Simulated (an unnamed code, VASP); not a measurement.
# Cross-check of ZrP2O2 (blue phosphorene under 1T-ZrO2, AB) between VASP and the unnamed code

Wanted: the spread between two codes on one cell, functional and k mesh. Of the first pair: The structure shown is the start of the unnamed-code relaxation below; VASP solves that cell, so the two are compared at the walk's first step.

Program: the unnamed code. Level of theory: plane waves, with VASP 6.6.1 beside it; LDA. Results are calculated unless marked as measured.

### 1. Set-up

The cell holds 5 atoms: 2 P, 2 O and 1 Zr. Its edges and angles: a = 3.275 Å, b = 3.275 Å, c = 44.556 Å, α = 90.0°, β = 90.0°, γ = 120.0°. Vacuum lies along c.

### 2. The unnamed code: relaxation, LDA

The unnamed code runs on its default PAW (the set named soft_2) files.

The two programs are compared at the cell with which this relaxation starts, whose forces are those of its first step.

File input.yaml:

```yaml
crystal:
  lattice:
    - [3.275, 0.0, 0.0]
    - [-1.6375, 2.8362331974, 0.0]
    - [0.0, 0.0, 44.5563535856]
  atoms:
    - { symbol: P, position: [0.6666666667, 0.3333333333, 0.4241819287] }
    - { symbol: P, position: [0.3333333333, 0.6666666667, 0.4520118542] }
    - { symbol: O, position: [0.0, 0.0, 0.5204644935] }
    - { symbol: Zr, position: [0.3333333333, 0.6666666667, 0.5481412824] }
    - { symbol: O, position: [0.6666666667, 0.3333333333, 0.5758180713] }
  periodic: [true, true, false]
kpoints:
  mp_grid: { grid: [12, 12, 1] }
hamiltonian:
  xc: lda
scf:
  occupations: { method: fermi_dirac, width: 0.05 }
  convergence: { dr2_threshold: 1.0e-09 }
relax:
  f_tol: 0.004
  max_steps: 90
  cell: {}
output:
  write_potential: true
  write_density: true
  volumetric_format: npy
```

Command:

```bash
dft run input.yaml --threads 4 --pin off --max-ram 6144MiB --backend cpu --events-out ev --progress --plain --runs-dir out
```

Numbers of over 12 decimals in the logs are rounded to 6 here.

Log:

```text
Warning: relax.cell: scf.convergence.dr2_threshold = 1e-9 eV is looser than the 1.78078288134e-10 eV advised for a relaxation that steers and ends on the stress (1e-10 eV for each atom of the cell: 5, times the square of relax.cell.stress_2d_tol = 0.05 N/m over 16.8 Å (the atoms' height at the walk's start and 5 Å past either face), 2.984e-2 GPa, over a crystal's default 0.05). What an SCF threshold leaves in a stress goes as its square root, and in the free energy as the threshold itself, and one threshold admits the most on a small cell: [figures from the program's tests cut] Set scf.convergence.dr2_threshold to 1.78078288134e-10 eV or tighter. [rest of the remark cut]
Engine: dft, aarch64-unknown-linux-gnu
Pseudopotentials: kind: paw
Pseudopotential: P, paw, valence charge 5, recommended cutoff 420 eV (normal), P.paw
Pseudopotential: O, paw, valence charge 6, recommended cutoff 420 eV (normal), O.paw
Pseudopotential: Zr, paw, valence charge 12, recommended cutoff 420 eV (normal), Zr.paw
Functional definition: SPW92
  exchange = slater_x
  correlation = pw_c
Crystal: 5 atoms, lattice volume = 413.869 Å³
Basis set: ecut = 420 eV, 8225 PW (Γ)
Bands: 22, of which v1, the nominal top of the filled ones, is band 17 counted from 1 (16 counted from 0)
Symmetry: 6 space group operations
Space group: P3m1 (ITA 156), of the structure as read, at distance tolerance 7.5e-5 Å
k-points: 19 of 144 (time reversal used)
Non-local potential: P, projectors of the file, l = 0: 2, l = 1: 2, l = 2: 2
Non-local potential: O, projectors of the file, l = 0: 2, l = 1: 2, l = 2: 1
Non-local potential: Zr, projectors of the file, l = 0: 3, l = 1: 2, l = 2: 2, l = 3: 2
PAW form: soft (Blöchl's): semilocal exchange-correlation on the pseudo side does not see the compensation charge
PAW frozen core: P, regenerated for the run's functional, and the local potential with it (the file was generated under x = pbe(κ = 0.804, μ = 0.219515), c = pbe(β = 0.066725))
PAW frozen core: O, regenerated for the run's functional, and the local potential with it (the file was generated under x = pbe(κ = 0.804, μ = 0.219515), c = pbe(β = 0.066725))
PAW frozen core: Zr, regenerated for the run's functional, and the local potential with it (the file was generated under x = pbe(κ = 0.804, μ = 0.219515), c = pbe(β = 0.066725))
PAW one-centre angular grid: P, 110 points (default); XC on 64 Gauss nodes
PAW one-centre angular grid: O, 110 points (default); XC on 64 Gauss nodes
PAW one-centre angular grid: Zr, 590 points (default); XC on 64 Gauss nodes
Initial density: superposition of atomic densities (neutral atoms: chi_scale 0, normalization atom), corrected by the library's trained network
Initial wavefunctions: pseudopotential atomic-orbital guess
Functional: x = slater, c = lda
SCF iter   1: F=—  HF=-6643.092178 eV  |F-HF|=—  |Δ(HF+E_count)|=         —  Δρ=7.31e-3  dr2=5.39e-1  ethr=1.77e-3  ⟨swp⟩=13.4  Hψ=3694  notcnv=0
preconditioner: auto → Resta (q_TF=auto, 1.799 Å⁻¹)  ε∞=2.1  [insulator: Δε(μ)=1.625 eV  Ē_g=9.020 eV  σ=0.050 eV  W_gap=1.00  n_scr=24 (ndim 8)  ℏωp=9.3 eV  f_vac=0.766  D(μ)=0.00/eV (n_scr^D=0)  ε∞_Penn≈2.1  vacuum switching on, ρ_ref=5.9e-3 e/Å³]
SCF iter   2: F=—  HF=-6643.033410 eV  |F-HF|=—  |Δ(HF+E_count)|=   5.88e-2  Δρ=7.52e-3  dr2=4.01e-1  ethr=1.59e-3  ⟨swp⟩=3.7  Hψ=921  notcnv=0  defer=13
SCF iter   3: F=—  HF=-6642.971164 eV  |F-HF|=—  |Δ(HF+E_count)|=   6.22e-2  Δρ=1.62e-3  dr2=3.74e-2  ethr=1.18e-3  ⟨swp⟩=3.5  Hψ=984  notcnv=0  defer=2
SCF iter   4: F=—  HF=-6642.966512 eV  |F-HF|=—  |Δ(HF+E_count)|=   4.65e-3  Δρ=2.00e-3  dr2=3.23e-2  ethr=1.10e-4  ⟨swp⟩=4.8  Hψ=1107  notcnv=0  defer=2
SCF iter   5: F=—  HF=-6642.961922 eV  |F-HF|=—  |Δ(HF+E_count)|=   4.59e-3  Δρ=4.65e-4  dr2=1.43e-3  ethr=9.51e-5  ⟨swp⟩=2.2  Hψ=668  notcnv=0  defer=1
SCF iter   6: F=—  HF=-6642.962385 eV  |F-HF|=—  |Δ(HF+E_count)|=   4.63e-4  Δρ=6.04e-4  dr2=2.66e-3  ethr=4.21e-6  ⟨swp⟩=3.2  Hψ=894  notcnv=0  defer=1
SCF iter   7: F=—  HF=-6642.962026 eV  |F-HF|=—  |Δ(HF+E_count)|=   3.58e-4  Δρ=3.01e-4  dr2=3.34e-4  ethr=4.21e-6  ⟨swp⟩=2.5  Hψ=623  notcnv=0  defer=1
SCF iter   8: F=—  HF=-6642.961985 eV  |F-HF|=—  |Δ(HF+E_count)|=   4.11e-5  Δρ=3.87e-5  dr2=9.04e-6  ethr=9.82e-7  ⟨swp⟩=2.9  Hψ=767  notcnv=0  defer=1
[...]
SCF iter   1: F=—  HF=-6644.425228 eV  |F-HF|=—  |Δ(HF+E_count)|=         —  Δρ=7.28e-5  dr2=2.17e-5  ethr=6.79e-8  ⟨swp⟩=4.8  Hψ=3932  notcnv=0
preconditioner: auto → Resta (q_TF=auto, 1.806 Å⁻¹)  ε∞=1.9  [insulator: Δε(μ)=1.830 eV  Ē_g=9.978 eV  σ=0.050 eV  W_gap=1.00  n_scr=24 (ndim 8)  ℏωp=9.4 eV  f_vac=0.783  D(μ)=0.00/eV (n_scr^D=0)  ε∞_Penn≈1.9  vacuum switching on, ρ_ref=7.2e-3 e/Å³]
SCF iter   2: F=—  HF=-6644.425227 eV  |F-HF|=—  |Δ(HF+E_count)|=   1.26e-6  Δρ=4.33e-5  dr2=1.10e-5  ethr=6.37e-8  ⟨swp⟩=2.1  Hψ=611  notcnv=0
SCF iter   3: F=—  HF=-6644.425225 eV  |F-HF|=—  |Δ(HF+E_count)|=   1.98e-6  Δρ=2.77e-5  dr2=4.00e-6  ethr=3.24e-8  ⟨swp⟩=3.3  Hψ=819  notcnv=0
SCF iter   4: F=—  HF=-6644.425226 eV  |F-HF|=—  |Δ(HF+E_count)|=   1.29e-6  Δρ=1.50e-5  dr2=8.37e-7  ethr=1.18e-8  ⟨swp⟩=3.2  Hψ=633  notcnv=0
SCF iter   5: F=—  HF=-6644.425088 eV  |F-HF|=—  |Δ(HF+E_count)|=   1.38e-4  Δρ=4.30e-6  dr2=6.78e-8  ethr=2.46e-9  ⟨swp⟩=3.6  Hψ=865  notcnv=0
SCF iter   6: F=—  HF=-6644.425088 eV  |F-HF|=—  |Δ(HF+E_count)|=  3.02e-10  Δρ=2.12e-6  dr2=2.02e-8  ethr=1.99e-10  ⟨swp⟩=3.2  Hψ=829  notcnv=0
SCF iter   7: F=-6644.425088 eV  HF=-6644.425088 eV  |F-HF|=9.82e-11  |Δ(HF+E_count)|=   2.13e-9  Δρ=5.11e-7  dr2=7.74e-10  ethr=2.94e-12  ⟨swp⟩=11.5  Hψ=4198  notcnv=0
SCF 9 converged in 7 iterations: F = -6644.425088 eV  dr2 = 7.74e-10
relax step   9: F+E_penalty+E_count = -6644.42508770 eV  Δ(F+E_penalty+E_count) = -1.331e-4 eV  max|allowed force component| = 1.162e-3 eV/Å  Δτ_max = 0.0017 Å  P = -0.011 N/m  Ω = 404.051 Å³  energy of the carried Pulay correction = +1.173e-4 eV  fix = [c, alpha, beta]  reactions: c -0.000 N/m  (7 SCF iters, accepted)
iter 1 solved again at ethr=1.68e-7 eV; its pass at ethr=3.10e-3 eV (dr2=5.71e-5 eV) is discarded
SCF iter   1: F=—  HF=-6644.425084 eV  |F-HF|=—  |Δ(HF+E_count)|=         —  Δρ=2.32e-6  dr2=4.49e-9  ethr=1.68e-7  ⟨swp⟩=6.5  Hψ=5946  notcnv=0
eigensolver tolerance schedule: the retry pair's looser diagonalisation over-reported the residual by 12737.26 of it (diagonalisation noise at 2.23 of the residual, at the tolerance the schedule requests for it); recorded, not acted on — ethr = c·dr2/N_el stays at c = 1.0e-1
preconditioner: auto → Resta (q_TF=auto, 1.806 Å⁻¹)  ε∞=1.9  [insulator: Δε(μ)=1.831 eV  Ē_g=9.977 eV  σ=0.050 eV  W_gap=1.00  n_scr=24 (ndim 8)  ℏωp=9.4 eV  f_vac=0.783  D(μ)=0.00/eV (n_scr^D=0)  ε∞_Penn≈1.9  vacuum switching on, ρ_ref=7.2e-3 e/Å³]
SCF iter   2: F=—  HF=-6644.424949 eV  |F-HF|=—  |Δ(HF+E_count)|=   1.35e-4  Δρ=1.11e-6  dr2=2.65e-9  ethr=1.32e-11  ⟨swp⟩=6.4  Hψ=1775  notcnv=0
SCF iter   3: F=-6644.424949 eV  HF=-6644.424949 eV  |F-HF|=2.23e-10  |Δ(HF+E_count)|=  2.11e-10  Δρ=6.17e-7  dr2=4.69e-10  ethr=2.94e-12  ⟨swp⟩=15.8  Hψ=4247  notcnv=0
SCF 10 converged in 3 iterations: F = -6644.424949 eV  dr2 = 4.69e-10
relax step  10: F+E_penalty+E_count = -6644.42494858 eV  Δ(F+E_penalty+E_count) = +1.391e-4 eV  max|allowed force component| = 1.202e-3 eV/Å  Δτ_max = 0.0000 Å  P = -0.013 N/m  Ω = 404.051 Å³  fix = [c, alpha, beta]  reactions: c -0.000 N/m  stress off target by 1.27e-2 N/m on what of the cell is left free  SCF on the basis re-selected at this cell (its energy is not comparable with the rows above)  (3 SCF iters)
basis re-selected at this cell: Δ(F+E_penalty+E_count) = +1.391e-4 eV, ΔP = -0.001 N/m vs the last step (what re-selecting the basis moved, of the pressure what is left beyond the Pulay correction that the steps carried, after the strain that the cell walked since its last selection, with what the two solves' SCF thresholds leave and, on support functions, any second-order correction that the steps lacked; it is no m [...]
WARN: The output density's exchange-correlation potential varies sharply where the density is thin. Do not read a vacuum level from v_tot or v_xc, or from such a field of the output density. On a cell that repeats whose density bears no net charge and no dipole along the vacuum's axis use v_es (v_loc + v_h of the components); under efield.dipole_correction with no amplitude use v_es + v_field, which holds any externa [...]
SCF converged after 3 iterations
Free energy (F): -6644.424949 eV
Harris-Foulkes:  -6644.424949 eV  (|F-HF|=2.23e-10)
Internal energy: -6644.424949 eV  (E = F + TS)
E sigma→0 (E₀):  -6644.424949 eV
Fermi energy:    -5.387985 eV
--- Per-component energies (eV) ---
  E_band       = -639.836106
  E_kinetic    = 826.800620
  E_local      = -102847.931025  (includes V_loc(G=0)·N_el)
  E_nonlocal   = 250.226383
  E_hartree    = 50901.743978
  E_xc         = -429.089091
  E_vxc        = -500.448686  (∫ρ·V_xc dr)
  E_paw        = -4222.275895  (= ΣΔE_a)
  E_vpaw       = -171.975881  (= ΣTr[D̂ρ^β])
  E_aug_tail   = 0.005093  (compensation charges beyond the density's cutoff)
  E_ewald      = 48875.296042
  E_core_change = 0.798947  (= ΣΔE_core)
  E_smearing   = -0.000000  (= −TS)
  E_closure    = -0.000000  (closes the sum)
  Σ components = -6644.424949   (vs F -6644.424949, Δ=0.00e0)
--- Forces (eV/Å), atoms counted from 1 ---
  atom   1  P      0.00000000     0.00000000     0.00007689
  atom   2  P      0.00000000    -0.00000000     0.00012596
  atom   3  O      0.00000000     0.00000000    -0.00111325
  atom   4  Zr     0.00000000    -0.00000000     0.00036039
  atom   5  O      0.00000000    -0.00000000     0.00099582
  max |Σ_I F_I| component: 4.46e-4 eV/Å
--- 2D stress c σ (N/m, compression-positive) ---
       -0.012703      -0.000000      -0.000000
       -0.000000      -0.012703      -0.000000
       -0.000000      -0.000000      -0.000000
  P = ½ c Tr σ = -0.0127 N/m
--- Band table (eV; the first three rows and the last of 19) ---
  k-point 0: bands = [... 13 lower, -8.3624, -6.5909, -6.4682, -6.4682, -3.5556, -3.5556, -2.4287, -2.4148, ... 1 higher]
  k-point 1: bands = [... 13 lower, -8.4630, -7.3824, -6.7299, -6.5313, -3.5090, -3.3911, -2.7344, -2.0840, ... 1 higher]
  k-point 2: bands = [... 13 lower, -8.6953, -8.5458, -7.2901, -6.4065, -3.4460, -3.4129, -2.9812, -2.0354, ... 1 higher]
  k-point 18: bands = [... 13 lower, -9.2439, -8.7885, -8.1175, -8.0346, -4.2894, -3.6810, -2.2116, -2.1565, ... 1 higher]
  the weakly bound empty levels are not read free of the cell's end (no_gap_told)
--- Relaxed structure (8 steps of the walk, 8 accepted, 2 SCFs on fresh bases) ---
  F+E_penalty+E_count = -6644.42494858 eV   max|allowed force component| = 1.202e-3 eV/Å   (the final SCF, on the basis selected at the relaxed cell)
  cell:  # Å, volume = 404.0512 Å³
    - [3.235922, -2.8923290643997852e-18, 0]
    - [-1.617961, 2.802391, 0]
    - [0, 0, 44.5563535856]
  atoms:
    - { symbol: P, position: [0.666667, 0.333333, 0.432281] }
    - { symbol: P, position: [0.333333, 0.666667, 0.459956] }
    - { symbol: O, position: [0, 0, 0.521694] }
    - { symbol: Zr, position: [0.333333, 0.666667, 0.542742] }
    - { symbol: O, position: [0.666667, 0.333333, 0.563945] }
```

It took 54 s on 4 threads of Arm Neoverse V1, shared host; peak memory 0.68 GiB.

The column dr2 measures how far the density is from self-consistency, as an energy; F and HF (Harris–Foulkes) agree once it is small.

(Part 1 of 2 ends here.)

[Lines on the potential files, build, host, timing and source positions are cut from VASP's logs without a mark.]

[Logs are printed without paths, hosts, clocks, repeated set-up lines and the standing remarks that a program may print on its own settings, such as how far it seeks lower states.]

[Hosts, paths, dates, database ids (printed as entryN), source tags and the programs' standing remarks are cut or masked in the printed files.]

[VASP runs that did not converge can be left out without a line of their own.]
